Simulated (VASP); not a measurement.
Calculation: PBEsol GGA, VASP's PBE PAW potentials (set 64) (plane waves; VASP 6.6.1).

A VASP calculation is set up with these files.

**INCAR**
```
ALGO=Normal
EDIFF=1E-7
ENCUT=520
GGA=PS
ICHARG=11
ISMEAR=0
LASPH=.TRUE.
LCHARG=.FALSE.
LMAXMIX=4
LORBIT=11
LREAL=.FALSE.
LWAVE=.FALSE.
NELM=100
PREC=Accurate
SIGMA=0.05
SYSTEM=BiOF
```

KPOINTS:
```
k-points along high-symmetry lines
10
Line-mode
Reciprocal
  0.000000   0.000000   0.000000 ! GAMMA
  0.000000   0.500000   0.000000 ! X

  0.000000   0.500000   0.000000 ! X
  0.500000   0.500000   0.000000 ! M

  0.500000   0.500000   0.000000 ! M
  0.000000   0.000000   0.000000 ! GAMMA

  0.000000   0.000000   0.000000 ! GAMMA
  0.000000   0.000000   0.500000 ! Z

  0.000000   0.000000   0.500000 ! Z
  0.000000   0.500000   0.500000 ! R

  0.000000   0.500000   0.500000 ! R
  0.500000   0.500000   0.500000 ! A

  0.500000   0.500000   0.500000 ! A
  0.000000   0.000000   0.500000 ! Z

  0.000000   0.500000   0.000000 ! X
  0.000000   0.500000   0.500000 ! R

  0.500000   0.500000   0.000000 ! M
  0.500000   0.500000   0.500000 ! A
```

**POSCAR**
```
BiOF
1
    3.7341419527     0.0000000000    -0.0000000000
    0.0000000000     3.7341419527     0.0000000000
   -0.0000000000     0.0000000000     6.1625081498
Bi O F
2 2 2
Direct
  1.0000000000   0.5000000000   0.7894115973
  0.5000000000   0.0000000000   0.2105884027
  1.0000000000   1.0000000000   0.0000000000
  0.5000000000   0.5000000000   0.0000000000
  0.5000000000   0.0000000000   0.6498529200
  0.0000000000   0.5000000000   0.3501470800
```

POTCAR, in this order: Bi_d O F (PBE.64 set). Program: vasp_std. Read from the step before: CHGCAR.

The resulting files:

OUTCAR:
```
 ion  position               nearest neighbor table
   1  0.000  0.500  0.789-   3 2.27   4 2.27   3 2.27   4 2.27   6 2.71   5 2.78   5 2.78   5 2.78
                             5 2.78   2 3.70   2 3.70   2 3.70   2 3.70
   2  0.500  0.000  0.211-   3 2.27   4 2.27   4 2.27   3 2.27   5 2.71   6 2.78   6 2.78   6 2.78
                             6 2.78   1 3.70   1 3.70   1 3.70   1 3.70
   3  0.000  0.000  0.000-   1 2.27   2 2.27   1 2.27   2 2.27
   4  0.500  0.500  0.000-   1 2.27   2 2.27   2 2.27   1 2.27
   5  0.500  0.000  0.650-   2 2.71   1 2.78   1 2.78   1 2.78   1 2.78
   6  0.000  0.500  0.350-   1 2.71   2 2.78   2 2.78   2 2.78   2 2.78
  LATTYP: Found a simple tetragonal cell.
 ALAT       =     3.7341419527
 C/A-ratio  =     1.6503143769
 Subroutine PRICEL returns:
 Original cell was already a primitive cell.
 Subroutine GETGRP returns: Found 16 space group operations
The static configuration has the point symmetry D_2d.
 The point group associated with its full space group is D_4h.
The dynamic configuration has the point symmetry D_2d.
 Subroutine INISYM returns: Found 16 space group operations
   k-points           NKPTS =     90   k-points in BZ     NKDIM =     90   number of bands    NBANDS=     33
   number of dos      NEDOS =    301   number of ions     NIONS =      6
   total plane-waves  NPLWV =  37632
   dimension x,y,z NGX =    28 NGY =   28 NGZ =   48
   dimension x,y,z NGXF=    56 NGYF=   56 NGZF=   96
   ions per type =               2   2   2
   PREC   = accura    normal or accurate (medium, high low for compatibility)
   ISTART =      0    job   : 0-new  1-cont  2-samecut
   ICHARG =     11    charge: 1-file 2-atom 10-const
   ISPIN  =      1    spin polarized calculation?
   LNONCOLLINEAR =      F non collinear calculations
   LSORBIT =      F    spin-orbit coupling
   INIWAV =      1    electr: 0-lowe 1-rand  2-diag
   ENCUT  =  520.0 eV  38.22 Ry    6.18 a.u.   6.94  6.94 11.46*2*pi/ulx,y,z
   NELM   =    100;   NELMIN=  2; NELMDL= -5     # of ELM steps
   EDIFF  = 0.1E-06   stopping-criterion for ELM
   LREAL  =      F    real-space projection
   NLSPLINE    = F    spline interpolate recip. space projectors
   LMAXMIX     =    4 max onsite mixed and CHGCAR
   VOSKOWN=      0    Vosko Wilk Nusair interpolation
   EDIFFG = 0.1E-05   stopping-criterion for IOM
   NSW    =      0    number of steps for IOM
   NBLOCK =      1;   KBLOCK =      1    inner block; outer block
   IBRION =     -1    ionic relax: 0-MD 1-quasi-New 2-CG
   NFREE  =      0    steps in history (QN), initial steepest desc. (CG)
   ISIF   =      2    stress and relaxation
   ISYM   =      2    0-nonsym 1-usesym 2-fastsym
   TEIN   =    0.0    initial temperature
   TEBEG  =    0.0;   TEEND  =   0.0 temperature during run
   SMASS  =  -3.00    Nose mass-parameter (am)
   PSTRESS=    0.0 pullay stress
   NELECT =      56.0000    total number of electrons
   EFERMI =   0.00;   METHOD = LEGACY
   ISMEAR =     0;   SIGMA  =   0.05  broadening in eV -4-tet -1-fermi 0-gaus
   IALGO  =     38    algorithm
   LDIAG  =      T    sub-space diagonalisation (order eigenvalues)
   IMIX   =      4    mixing-type and parameters
     AMIX     =   0.40;   BMIX     =  1.00
     AMIX_MAG =   1.60;   BMIX_MAG =  1.00
     AMIN     =   0.10
   GGA     = PS    functional components
   VOSKOWN =     0    Vosko Wilk Nusair interpolation
   LHFCALC =     F    Hartree Fock is set to
   LHFONE  =     F    Hartree Fock one center treatment
   AEXX    =    0.0000 exact exchange contribution
   IVDW    =     0    specifies the selected vdW correction
   LEPSILON=     F    determine dielectric tensor
   LRPA    =     F    only Hartree local field effects (RPA)
  energy-cutoff  :      520.00
  volume of cell :       85.93
      direct lattice vectors                 reciprocal lattice vectors
     3.734141953  0.000000000  0.000000000     0.267799139  0.000000000  0.000000000
     0.000000000  3.734141953  0.000000000     0.000000000  0.267799139  0.000000000
     0.000000000  0.000000000  6.162508150     0.000000000  0.000000000  0.162271591
 k-point     1 :   0.0000 0.0000 0.0000  plane waves:    2279
 k-point     2 :   0.0000 0.0556 0.0000  plane waves:    2297
...
```

File OSZICAR:
```
       N       E                     dE             d eps       ncg     rms          rms(c)
DAV:   1     0.706722102016E+03    0.70672E+03   -0.29623E+04  5949   0.216E+03
DAV:   2     0.680147017970E+02   -0.63871E+03   -0.62571E+03  6293   0.584E+02
DAV:   3    -0.295781691220E+02   -0.97593E+02   -0.94746E+02  7285   0.219E+02
DAV:   4    -0.338263078690E+02   -0.42481E+01   -0.42260E+01  6506   0.487E+01
DAV:   5    -0.339967622933E+02   -0.17045E+00   -0.17034E+00  8837   0.951E+00
DAV:   6    -0.339990561358E+02   -0.22938E-02   -0.22936E-02  7403   0.997E-01
DAV:   7    -0.339991052204E+02   -0.49085E-04   -0.49083E-04  8867   0.145E-01
DAV:   8    -0.339991060214E+02   -0.80101E-06   -0.80104E-06  7650   0.173E-02
DAV:   9    -0.339991060358E+02   -0.14423E-07   -0.14392E-07  6019   0.252E-03
   1 F= -.33999106E+02 E0= -.33999106E+02  d E =-.362098E-17
```

OUTCAR:
```
 val. band max:        5.0622933649   @ k =   0.0000   0.0000   0.5000

 cond. band min:       8.2206300053   @ k =   0.0000   0.0000   0.5000



 k-point     1 :       0.0000    0.0000    0.0000
  band No.  band energies     occupation
      1     -16.7299      2.00000
      2     -16.5425      2.00000
      3     -16.4936      2.00000
      4     -16.4394      2.00000
      5     -16.4394      2.00000
      6     -16.3770      2.00000
      7     -16.3697      2.00000
      8     -16.3505      2.00000
      9     -16.3489      2.00000
     10     -16.3489      2.00000
     11     -15.9737      2.00000
     12     -15.5152      2.00000
     13     -13.4892      2.00000
     14     -10.5205      2.00000
     15      -4.7830      2.00000
     16      -1.7224      2.00000
     17       0.3740      2.00000
     18       0.3740      2.00000
     19       2.1168      2.00000
     20       2.5887      2.00000
     21       2.5887      2.00000
     22       2.6613      2.00000
     23       2.6613      2.00000
     24       2.9030      2.00000
     25       3.4211      2.00000
     26       4.0273      2.00000
     27       4.0273      2.00000
     28       4.5862      2.00000
     29       8.8077      0.00000
     30       9.7455      0.00000
     31      10.8525      0.00000
     32      10.8525      0.00000
     33      12.8570      0.00000

 k-point     2 :       0.0000    0.0556    0.0000
  band No.  band energies     occupation
      1     -16.7282      2.00000
      2     -16.5401      2.00000
      3     -16.4918      2.00000
      4     -16.4400      2.00000
      5     -16.4390      2.00000
      6     -16.3785      2.00000
      7     -16.3689      2.00000
      8     -16.3564      2.00000
      9     -16.3511      2.00000
     10     -16.3485      2.00000
     11     -15.9691      2.00000
     12     -15.5166      2.00000
     13     -13.4637      2.00000
     14     -10.5369      2.00000
     15      -4.7846      2.00000
     16      -1.7633      2.00000
...
```

The density is held fixed in this step, so its total energy and stress have no physical meaning. Unless said otherwise, spin-orbit coupling is left out, though it shifts the bands of the heavy elements here.

The structure comes from a computed database's BiOF entry (P4/nmm); how it stands against other phases isn't given here. It was relaxed first.
